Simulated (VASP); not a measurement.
# Li2B (P4/mmm) in VASP: a series of runs

The runs below take Li2B through single point, with PBE.

Program: VASP 6.6.1. These are calculated values, not measurements. Logs are shortened: lines on timing, memory, paths and dates and some standing lists are left out, and cuts for length are marked.

## Step 1: The cell of the first run

Symmetry: P4/mmm, No. 123, tetragonal system. Conventional cell: a = 3.574 Å, b = 3.574 Å, c = 2.695 Å, α = 90.00°, β = 90.00°, γ = 90.00°. Around Li (site symmetry mmm) lie 4 B at 2.24 Å and 4 Li at 2.53 Å. Around B (site symmetry 4/mmm) lie 8 Li at 2.24 Å.

The cell was built by a generator and needn't be a form met in nature.

## Step 2: Single point, PBE (random cell by space group and Wyckoff sites (P4/mmm, No. 123))

INCAR

```
  ALGO = Normal
  EDIFF = 1E-7
  ENCUT = 520
  GGA = PE
  ISIF = 2
  ISMEAR = 0
  LASPH = T
  LCHARG = F
  LREAL = F
  LWAVE = F
  NBANDS = 12
  NELM = 100
  PREC = Accurate
  SIGMA = 0.1
```

KPOINTS

```
k-points
0
Gamma
  6 6 6
```

POSCAR

```
Li2B
1.0
    3.5741714900      0.0000000000      0.0000000000
    0.0000000000      3.5741714900      0.0000000000
    0.0000000000      0.0000000000      2.6947947100
Li B
2 1
Direct
    0.5000000000      0.0000000000      0.0000000000
    0.0000000000      0.5000000000      0.0000000000
    0.0000000000      0.0000000000      0.5000000000
```

Potentials or basis: VASP PAW PBE potentials, release 64 (Li_sv, B).

The run is started by

```
cat potpaw_PBE.64/Li_sv/POTCAR potpaw_PBE.64/B/POTCAR > POTCAR
mpirun -np 1 vasp_std > vasp.out
```

OUTCAR:

```text
EDIFF = 1E-7
   ENCUT = 520
   GGA = PE
   ISIF = 2
   ISMEAR = 0
   LASPH = T
   LREAL = F
   NELM = 100
   PREC = Accurate

 ion  position               nearest neighbor table
   1  0.500  0.000  0.000-   3 2.24   3 2.24   3 2.24   3 2.24   2 2.53   2 2.53   2 2.53   2 2.53

   2  0.000  0.500  0.000-   3 2.24   3 2.24   3 2.24   3 2.24   1 2.53   1 2.53   1 2.53   1 2.53

   3  0.000  0.000  0.500-   1 2.24   2 2.24   1 2.24   2 2.24   2 2.24   2 2.24   1 2.24   1 2.24

  LATTYP: Found a simple tetragonal cell.
 ALAT       =     3.5741714900
 C/A-ratio  =     0.7539634619

  Lattice vectors:

 A1 = (   3.5741714900,   0.0000000000,   0.0000000000)
 A2 = (   0.0000000000,   3.5741714900,   0.0000000000)
 A3 = (   0.0000000000,   0.0000000000,   2.6947947100)

Analysis of symmetry for initial positions (statically):
=====================================================================
 Subroutine PRICEL returns:
 Original cell was already a primitive cell.

 Routine SETGRP: Setting up the symmetry group for a
 simple tetragonal supercell.

 Subroutine GETGRP returns: Found 16 space group operations
 (whereof 16 operations were pure point group operations)
 out of a pool of 16 trial point group operations.

The static configuration has the point symmetry D_4h.

Analysis of symmetry for dynamics (positions and initial velocities):
=====================================================================
 Subroutine PRICEL returns:
 Original cell was already a primitive cell.

 Routine SETGRP: Setting up the symmetry group for a
 simple tetragonal supercell.

 Subroutine GETGRP returns: Found 16 space group operations
 (whereof 16 operations were pure point group operations)
 out of a pool of 16 trial point group operations.

The dynamic configuration has the point symmetry D_4h.

 Subroutine INISYM returns: Found 16 space group operations
 (whereof 16 operations are pure point group operations),
 and found     1 'primitive' translations

----------------------------------------------------------------------------------------

                                     Primitive cell

  volume of cell :      34.4252

  direct lattice vectors                    reciprocal lattice vectors
     3.574171490  0.000000000  0.000000000     0.279785120  0.000000000  0.000000000
     0.000000000  3.574171490  0.000000000     0.000000000  0.279785120  0.000000000
     0.000000000  0.000000000  2.694794710     0.000000000  0.000000000  0.371085781

  length of vectors
     3.574171490  3.574171490  2.694794710     0.279785120  0.279785120  0.371085781

[... 97 lines left out ...]
   ISMEAR =     0;   SIGMA  =   0.10  broadening in eV -4-tet -1-fermi 0-gaus
   EFERMI_NEDOS =   21; number of points for ismear=-14 and -15
   IALGO  =     38    algorithm
   IMIX   =      4    mixing-type and parameters
     AMIX     =   0.40;   BMIX     =  1.00
     AMIX_MAG =   1.60;   BMIX_MAG =  1.00
  volume/ion in A,a.u.               =      11.48        77.44
  Fermi-wavevector in a.u.,A,eV,Ry     =   1.046800  1.978164 14.909118  1.095789
  Thomas-Fermi vector in A             =   2.181653
   LORBIT       =      0    0 simple, 1 ext, 2 COOP (PROOUT), +10 PAW based schemes
   GGA     = PE    functional components
   LHFCALC =     F    Hartree Fock is set to
   AEXX    =    0.0000 exact exchange contribution
   IVDW    =     0    specifies the selected vdW correction
   LEPSILON=     F    determine dielectric tensor
   LRPA    =     F    only Hartree local field effects (RPA)
 non-spin polarized calculation
 Gauss-broadening in eV      SIGMA  =   0.10
  energy-cutoff  :      520.00
  volume of cell :       34.43
 maximum number of plane-waves:       960
 NGX is ok and might be reduce to    28
   NGX = 13   NGY = 13   NGZ = 11

 number of electron       9.0000010 magnetization

 Free energy of the ion-electron system (eV)
  ---------------------------------------------------
  ext. energy  EPLUGINS =         0.00000000
  ---------------------------------------------------
  free energy    TOTEN  =        -8.45198617 eV

  energy without entropy =       -8.43995746  energy(sigma->0) =       -8.44597181

 E-fermi :   1.9974     XC(G=0):  -8.9323

 val. band max:        1.9961353516   @ k =   0.5000   0.5000   0.0000
 cond. band min:       2.0004036162   @ k =   0.1667   0.0000   0.0000
 fundamental gap:      0.0042682645
 Fermi energy:         1.9973774204

 k-point     1 :       0.0000    0.0000    0.0000
  band No.  band energies     occupation
      1     -42.9117      2.00000
      2     -42.8109      2.00000
      3      -5.5353      2.00000
      4       1.8275      1.98369
      5       1.8275      1.98369
      6       5.9544      0.00000
      7       7.0681      0.00000
      8      11.4859      0.00000
      9      13.1593      0.00000
     10      13.1593      0.00000
     11      15.3200      0.00000
     12      17.3535      0.00000
[... 331 lines left out ...]
 k-point    24 :       0.5000    0.0000    0.3333
  band No.  band energies     occupation
      1     -42.8403      2.00000
      2     -42.8397      2.00000
      3      -3.3147      2.00000
      4       0.2293      2.00000
      5       1.9242      1.69916
      6       4.3259      0.00000
      7       6.9459      0.00000
      8      11.1873      0.00000
      9      11.2487      0.00000
     10      12.6649      0.00000
     11      12.8957      0.00000
     12      16.9932      0.00000

 [... further k-points ...]

------------------------ aborting loop because EDIFF is reached ----------------------------------------

  FORCE on cell =-STRESS in cart. coord.  units (eV):
  Direction    XX          YY          ZZ          XY          YZ          ZX
  --------------------------------------------------------------------------------------
  -------------------------------------------------------------------------------------
  Total        1.5630578      1.5630578     -0.3651576      0.0000000      0.0000000      0.0000000
  in kB       72.7460063     72.7460063    -16.9947385      0.0000000      0.0000000      0.0000000
  external PRESSURE =      42.8324247 kB  Pullay stress =       0.0000000 kB

 VOLUME and BASIS-vectors are now :
 -----------------------------------------------------------------------------
  energy-cutoff  :      520.00
  volume of cell :       34.43
      direct lattice vectors                 reciprocal lattice vectors
     3.574171490  0.000000000  0.000000000     0.279785120  0.000000000  0.000000000
     0.000000000  3.574171490  0.000000000     0.000000000  0.279785120  0.000000000
     0.000000000  0.000000000  2.694794710     0.000000000  0.000000000  0.371085781

 POSITION                                       TOTAL-FORCE (eV/Angst)
 -----------------------------------------------------------------------------------
      1.78709      0.00000      0.00000         0.000000      0.000000      0.000000
      0.00000      1.78709      0.00000         0.000000      0.000000      0.000000
      0.00000      0.00000      1.34740         0.000000      0.000000      0.000000
 -----------------------------------------------------------------------------------
    total drift:                                0.000000      0.000000     -0.000000

  FREE ENERGIE OF THE ION-ELECTRON SYSTEM (eV)
  ---------------------------------------------------
  free  energy   TOTEN  =        -8.4519861667 eV

  energy  without entropy=       -8.4399574609  energy(sigma->0) =       -8.44597181
```

OSZICAR:

```text
N       E                     dE             d eps       ncg     rms          rms(c)
DAV:   1     0.306319827608E+02    0.30632E+02   -0.40514E+03   960   0.722E+02
DAV:   2    -0.329428851621E+01   -0.33926E+02   -0.33032E+02  1148   0.164E+02
DAV:   3    -0.869801861481E+01   -0.54037E+01   -0.53363E+01  1788   0.426E+01
DAV:   4    -0.875299953447E+01   -0.54981E-01   -0.54967E-01  1224   0.652E+00
DAV:   5    -0.875338829548E+01   -0.38876E-03   -0.38875E-03  1460   0.447E-01    0.197E+00
DAV:   6    -0.848383430166E+01    0.26955E+00   -0.37344E-01  1100   0.209E+00    0.929E-01
DAV:   7    -0.844973985425E+01    0.34094E-01   -0.14084E-01  1228   0.139E+00    0.453E-01
DAV:   8    -0.845246628370E+01   -0.27264E-02   -0.13764E-02  1240   0.707E-01    0.102E-01
DAV:   9    -0.845198702807E+01    0.47926E-03   -0.15466E-03  1164   0.158E-01    0.462E-02
DAV:  10    -0.845198611202E+01    0.91605E-06   -0.79224E-05  1244   0.531E-02    0.945E-03
DAV:  11    -0.845198609503E+01    0.16993E-07   -0.75757E-06  1264   0.188E-02    0.338E-03
DAV:  12    -0.845198593307E+01    0.16196E-06   -0.11879E-06  1216   0.620E-03    0.115E-03
DAV:  13    -0.845198613750E+01   -0.20443E-06   -0.63801E-08  1112   0.159E-03    0.315E-04
DAV:  14    -0.845198616669E+01   -0.29193E-07   -0.76383E-09   636   0.413E-04
   1 F= -.84519862E+01 E0= -.84459718E+01  d E =-.120287E-01
```

stdout:

```text
POSCAR found type information on POSCAR LiB
 POSCAR found :  2 types and       3 ions
 scaLAPACK will be used
 LDA part: xc-table for (Slater+PW92), standard interpolation
 POSCAR, INCAR and KPOINTS ok, starting setup
 FFT: planning ... GRIDC
 FFT: planning ... GRID_SOFT
 FFT: planning ... GRID
 WAVECAR not read
 entering main loop
```

Wall time 7.7 s (1 thread of Intel Xeon Platinum 8488C (Sapphire Rapids), shared host); peak memory 0.14 GiB.

Results:

```
Free energy            : -8.4520 eV
Band gap on the k mesh : none (metal or under the smearing width)
```

Caveat: the k mesh is coarse (spacing up to 0.39 Å⁻¹), so the values aren't converged; the cutoff is under 1.25 times the usual one of these potentials, so pressure, stress and relaxed cells hold a basis-set (Pulay) error.

## Step 3: Single point, PBE (random cell by space group and Wyckoff sites (P4/mmm, No. 123))

INCAR

```
  ALGO = Fast
  EDIFF = 1E-6
  ENCUT = 520
  GGA = PE
  ISIF = 2
  ISMEAR = 0
  LASPH = True
  LCHARG = False
  LREAL = False
  LWAVE = False
  NBANDS = 12
  NELM = 60
  PREC = Accurate
  SIGMA = 0.1
```

KPOINTS is that of step 2.

POSCAR

```
Li2B
1.0
    4.0933915122      0.0000000000      0.0000000000
    0.0000000000      4.0933915122      0.0000000000
    0.0000000000      0.0000000000      2.1276003652
Li B
2 1
Direct
    0.5000000000      0.0000000000      0.0000000000
    0.0000000000      0.5000000000      0.0000000000
    0.0000000000      0.0000000000      0.5000000000
```

Potentials or basis: VASP PAW PBE potentials, release 64 (Li_sv, B).

The run is started by

```
cat potpaw_PBE.64/Li_sv/POTCAR potpaw_PBE.64/B/POTCAR > POTCAR
mpirun -np 1 vasp_std > vasp.out
```

It took 10 s on 1 thread of Intel Xeon Platinum 8488C (Sapphire Rapids), shared host; peak memory 0.14 GiB.

The run converged. Its results:

```
Free energy            : -9.2691 eV
Band gap on the k mesh : none (metal or under the smearing width)
```

Levels at points of the mesh, in eV from the Fermi level:
| k point | band 2 | band 3 | band 4 | band 5 | band 6 | band 7 | band 8 | band 9 |
| --- | --- | --- | --- | --- | --- | --- | --- | --- |
| (0.00, 0.00, 0.00) | -45.67 | -8.49 | -2.30 | -2.30 | 1.41 | 7.21 | 7.21 | 7.27 |
| (0.50, 0.00, 0.00) | -45.68 | -8.37 | -3.58 | -1.79 | 3.65 | 3.99 | 5.75 | 10.52 |
| (0.50, 0.50, 0.00) | -45.68 | -8.37 | -2.31 | -2.31 | -1.06 | 9.77 | 9.77 | 10.15 |
| (0.00, 0.00, 0.50) | -45.46 | -2.69 | -2.60 | 3.58 | 3.58 | 5.83 | 7.54 | 7.74 |
| (0.50, 0.00, 0.50) | -45.47 | -2.83 | -1.64 | 0.44 | 3.80 | 6.25 | 7.34 | 8.91 |
| (0.50, 0.50, 0.50) | -45.47 | -2.99 | -0.55 | 0.83 | 0.83 | 6.60 | 7.87 | 9.52 |

Caveat: the k mesh is coarse (spacing up to 0.49 Å⁻¹), so the values aren't converged; the cutoff is under 1.25 times the usual one of these potentials, so pressure, stress and relaxed cells hold a basis-set (Pulay) error.
